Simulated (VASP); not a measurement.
OSZICAR of a VASP run on CdF2:

OSZICAR:
```
...
DAV:   6    -0.856772407731E+02    0.15699E+02   -0.55934E+01  3208   0.539E+01    0.191E+01
DAV:   7    -0.860591104006E+02   -0.38187E+00   -0.87271E+00  2360   0.114E+01    0.125E+01
DAV:   8    -0.859035576850E+02    0.15555E+00   -0.28374E+00  2400   0.642E+00    0.377E+00
DAV:   9    -0.856757694133E+02    0.22779E+00   -0.72049E-01  2664   0.400E+00    0.750E-01
DAV:  10    -0.856829801233E+02   -0.72107E-02   -0.10566E-01  2424   0.137E+00    0.759E-01
DAV:  11    -0.856828681945E+02    0.11193E-03   -0.38168E-03  2440   0.237E-01    0.352E-01
DAV:  12    -0.856839186069E+02   -0.10504E-02   -0.27751E-03  2416   0.338E-01    0.174E-01
DAV:  13    -0.856839692549E+02   -0.50648E-04   -0.68043E-04  2464   0.106E-01    0.100E-01
DAV:  14    -0.856842213020E+02   -0.25205E-03   -0.33515E-04  2292   0.628E-02    0.621E-02
DAV:  15    -0.856851437866E+02   -0.92248E-03   -0.43607E-04  2328   0.671E-02    0.708E-02
DAV:  16    -0.856855549893E+02   -0.41120E-03   -0.10592E-04  2088   0.547E-02    0.499E-02
DAV:  17    -0.856859725649E+02   -0.41758E-03   -0.10362E-04  2020   0.475E-02    0.276E-02
DAV:  18    -0.856862026961E+02   -0.23013E-03   -0.24133E-05  1584   0.187E-02    0.136E-02
DAV:  19    -0.856863141248E+02   -0.11143E-03   -0.49523E-06  1408   0.878E-03    0.767E-03
DAV:  20    -0.856864166098E+02   -0.10249E-03   -0.46601E-06  1404   0.895E-03    0.794E-03
DAV:  21    -0.856864446837E+02   -0.28074E-04   -0.14838E-06  1468   0.490E-03    0.582E-03
DAV:  22    -0.856864624023E+02   -0.17719E-04   -0.13690E-06  1448   0.480E-03    0.327E-03
DAV:  23    -0.856864765894E+02   -0.14187E-04   -0.15489E-06  1444   0.489E-03    0.327E-03
DAV:  24    -0.856864816200E+02   -0.50305E-05   -0.24941E-07  1500   0.162E-03
   1 F= -.85686482E+02 E0= -.85686482E+02  d E =-.856865E+02
       N       E                     dE             d eps       ncg     rms          rms(c)
DAV:   1    -0.857716449076E+02   -0.85168E-01   -0.98922E+01  2232   0.281E+01    0.151E+00
DAV:   2    -0.858733814540E+02   -0.10174E+00   -0.11955E+00  2404   0.332E+00    0.691E-01
DAV:   3    -0.858662322349E+02    0.71492E-02   -0.15392E-02  2488   0.719E-01    0.438E-01
DAV:   4    -0.858615637742E+02    0.46685E-02   -0.52342E-03  2596   0.592E-01    0.156E-01
DAV:   5    -0.858606005684E+02    0.96321E-03   -0.36402E-03  2424   0.358E-01    0.657E-02
DAV:   6    -0.858607228199E+02   -0.12225E-03   -0.11427E-03  2376   0.160E-01    0.789E-02
DAV:   7    -0.858607932121E+02   -0.70392E-04   -0.67011E-05  2304   0.660E-02    0.495E-02
DAV:   8    -0.858612226287E+02   -0.42942E-03   -0.18854E-04  2248   0.111E-01    0.364E-02
DAV:   9    -0.858613149089E+02   -0.92280E-04   -0.81593E-05  2276   0.409E-02    0.151E-02
DAV:  10    -0.858614589497E+02   -0.14404E-03   -0.19651E-05  1656   0.232E-02    0.165E-02
DAV:  11    -0.858616011782E+02   -0.14223E-03   -0.19289E-05  1680   0.170E-02    0.780E-03
DAV:  12    -0.858617364916E+02   -0.13531E-03   -0.19912E-05  1640   0.236E-02    0.836E-03
DAV:  13    -0.858617976746E+02   -0.61183E-04   -0.85396E-06  1484   0.903E-03    0.247E-03
DAV:  14    -0.858618282737E+02   -0.30599E-04   -0.25338E-06  1376   0.850E-03    0.266E-03
DAV:  15    -0.858618386250E+02   -0.10351E-04   -0.11946E-06  1416   0.407E-03    0.180E-03
DAV:  16    -0.858618428490E+02   -0.42240E-05   -0.41507E-07  1384   0.234E-03
   2 F= -.85861843E+02 E0= -.85861843E+02  d E =-.175361E+00
       N       E                     dE             d eps       ncg     rms          rms(c)
DAV:   1    -0.858241653690E+02    0.37673E-01   -0.11541E+02  2232   0.309E+01    0.162E+00
DAV:   2    -0.859427995410E+02   -0.11863E+00   -0.13978E+00  2384   0.356E+00    0.807E-01
DAV:   3    -0.859343872025E+02    0.84123E-02   -0.18734E-02  2464   0.824E-01    0.510E-01
DAV:   4    -0.859287652744E+02    0.56219E-02   -0.62164E-03  2720   0.741E-01    0.174E-01
DAV:   5    -0.859277543245E+02    0.10109E-02   -0.53837E-03  2432   0.433E-01    0.748E-02
DAV:   6    -0.859279043015E+02   -0.14998E-03   -0.16646E-03  2400   0.176E-01    0.101E-01
DAV:   7    -0.859279082804E+02   -0.39789E-05   -0.61434E-05  2212   0.818E-02
   3 F= -.85927908E+02 E0= -.85927908E+02  d E =-.241427E+00
       N       E                     dE             d eps       ncg     rms          rms(c)
DAV:   1    -0.859406969987E+02   -0.12793E-01   -0.33481E+01  2232   0.188E+01    0.767E-01
DAV:   2    -0.859739779832E+02   -0.33281E-01   -0.39831E-01  2376   0.218E+00    0.299E-01
DAV:   3    -0.859722811804E+02    0.16968E-02   -0.54315E-03  2492   0.422E-01    0.203E-01
DAV:   4    -0.859710114250E+02    0.12698E-02   -0.11068E-03  2744   0.400E-01    0.990E-02
DAV:   5    -0.859705238956E+02    0.48753E-03   -0.14220E-03  2600   0.427E-01    0.487E-02
DAV:   6    -0.859706829883E+02   -0.15909E-03   -0.17222E-03  2384   0.185E-01    0.632E-02
DAV:   7    -0.859706923640E+02   -0.93756E-05   -0.64017E-05  2320   0.404E-02
   4 F= -.85970692E+02 E0= -.85970692E+02  d E =-.427841E-01
       N       E                     dE             d eps       ncg     rms          rms(c)
DAV:   1    -0.859679327944E+02    0.27502E-02   -0.17446E+01  2232   0.134E+01    0.547E-01
DAV:   2    -0.859848329382E+02   -0.16900E-01   -0.20606E-01  2392   0.153E+00    0.204E-01
DAV:   3    -0.859838560426E+02    0.97690E-03   -0.28032E-03  2500   0.317E-01    0.144E-01
DAV:   4    -0.859830482052E+02    0.80784E-03   -0.59290E-04  2560   0.315E-01    0.657E-02
DAV:   5    -0.859827387417E+02    0.30946E-03   -0.89374E-04  2544   0.315E-01    0.347E-02
DAV:   6    -0.859828115816E+02   -0.72840E-04   -0.98719E-04  2368   0.137E-01    0.523E-02
DAV:   7    -0.859828073671E+02    0.42145E-05   -0.25066E-05  1988   0.275E-02
   5 F= -.85982807E+02 E0= -.85982807E+02  d E =-.548991E-01
       N       E                     dE             d eps       ncg     rms          rms(c)
DAV:   1    -0.859821714686E+02    0.64011E-03   -0.16421E+00  2244   0.405E+00    0.169E-01
DAV:   2    -0.859837115011E+02   -0.15400E-02   -0.19220E-02  2432   0.465E-01    0.601E-02
DAV:   3    -0.859836139544E+02    0.97547E-04   -0.30010E-04  2480   0.108E-01    0.441E-02
DAV:   4    -0.859835287853E+02    0.85169E-04   -0.61165E-05  2188   0.109E-01    0.194E-02
DAV:   5    -0.859834975276E+02    0.31258E-04   -0.10059E-04  2336   0.110E-01    0.125E-02
DAV:   6    -0.859835078655E+02   -0.10338E-04   -0.11536E-04  2308   0.456E-02    0.180E-02
DAV:   7    -0.859835081500E+02   -0.28451E-06   -0.24599E-06  1396   0.248E-02
   6 F= -.85983508E+02 E0= -.85983508E+02  d E =-.555999E-01
       N       E                     dE             d eps       ncg     rms          rms(c)
DAV:   1    -0.859859289584E+02   -0.24211E-02   -0.91795E+00  2248   0.893E+00    0.400E-01
DAV:   2    -0.859913650911E+02   -0.54361E-02   -0.72407E-02  2412   0.912E-01    0.138E-01
DAV:   3    -0.859910914828E+02    0.27361E-03   -0.10478E-03  2508   0.206E-01    0.997E-02
DAV:   4    -0.859908211818E+02    0.27030E-03   -0.16792E-04  2636   0.235E-01    0.338E-02
DAV:   5    -0.859907495474E+02    0.71634E-04   -0.35586E-04  2500   0.188E-01    0.184E-02
DAV:   6    -0.859907803282E+02   -0.30781E-04   -0.31858E-04  2316   0.788E-02    0.324E-02
DAV:   7    -0.859907774179E+02    0.29104E-05   -0.17760E-06  1420   0.167E-02
   7 F= -.85990777E+02 E0= -.85990777E+02  d E =-.726927E-02
       N       E                     dE             d eps       ncg     rms          rms(c)
DAV:   1    -0.859816446972E+02    0.91356E-02   -0.16880E+01  2232   0.121E+01    0.543E-01
DAV:   2    -0.859916243734E+02   -0.99797E-02   -0.13372E-01  2424   0.124E+00    0.193E-01
DAV:   3    -0.859910933797E+02    0.53099E-03   -0.19325E-03  2472   0.290E-01    0.140E-01
DAV:   4    -0.859905596930E+02    0.53369E-03   -0.34412E-04  2816   0.344E-01    0.463E-02
DAV:   5    -0.859904336830E+02    0.12601E-03   -0.71079E-04  2512   0.271E-01    0.252E-02
DAV:   6    -0.859904991544E+02   -0.65471E-04   -0.65008E-04  2324   0.114E-01    0.498E-02
DAV:   7    -0.859904945281E+02    0.46264E-05   -0.38551E-06  1480   0.237E-02
   8 F= -.85990495E+02 E0= -.85990495E+02  d E =-.698638E-02
       N       E                     dE             d eps       ncg     rms          rms(c)
DAV:   1    -0.859898242403E+02    0.67491E-03   -0.42378E+00  2252   0.607E+00    0.272E-01
DAV:   2    -0.859923488647E+02   -0.25246E-02   -0.33050E-02  2412   0.622E-01    0.979E-02
DAV:   3    -0.859922471480E+02    0.10172E-03   -0.48976E-04  2456   0.136E-01    0.685E-02
DAV:   4    -0.859921460724E+02    0.10108E-03   -0.73117E-05  2376   0.168E-01    0.242E-02
DAV:   5    -0.859921201430E+02    0.25929E-04   -0.15215E-04  2480   0.135E-01    0.142E-02
DAV:   6    -0.859921331822E+02   -0.13039E-04   -0.13625E-04  2340   0.502E-02    0.184E-02
DAV:   7    -0.859921315251E+02    0.16571E-05   -0.10026E-06  1356   0.115E-02
   9 F= -.85992132E+02 E0= -.85992132E+02  d E =-.862338E-02
       N       E                     dE             d eps       ncg     rms          rms(c)
DAV:   1    -0.859908121277E+02    0.13211E-02   -0.52963E+00  2232   0.724E+00    0.312E-01
DAV:   2    -0.859948935039E+02   -0.40814E-02   -0.51013E-02  2320   0.773E-01    0.117E-01
DAV:   3    -0.859947493317E+02    0.14417E-03   -0.61755E-04  2472   0.134E-01    0.819E-02
DAV:   4    -0.859945940697E+02    0.15526E-03   -0.10818E-04  2344   0.148E-01    0.282E-02
DAV:   5    -0.859945636086E+02    0.30461E-04   -0.19722E-04  2436   0.104E-01    0.148E-02
DAV:   6    -0.859945749563E+02   -0.11348E-04   -0.12622E-04  2312   0.476E-02    0.209E-02
DAV:   7    -0.859945736255E+02    0.13308E-05   -0.31234E-06  1404   0.105E-02
  10 F= -.85994574E+02 E0= -.85994574E+02  d E =-.244210E-02
```

Question: Which electronic solver shows in the log?

Answer: It is blocked Davidson (ALGO = Normal, or the opening steps of other solvers). The INCAR had ALGO = Normal.

Question: Can the final energy be trusted as converged?

Answer: Self-consistency was reached. It stopped with EDIFF = 1E-5, NELM = 100, NSW = 50 and EDIFFG = -0.03 after 10 ionic steps (PBE GGA, plane waves, VASP's PBE PAW potentials (set 64)).

The cell is a thin slab with vacuum, built from CdF2 (fluorite): (110) face.
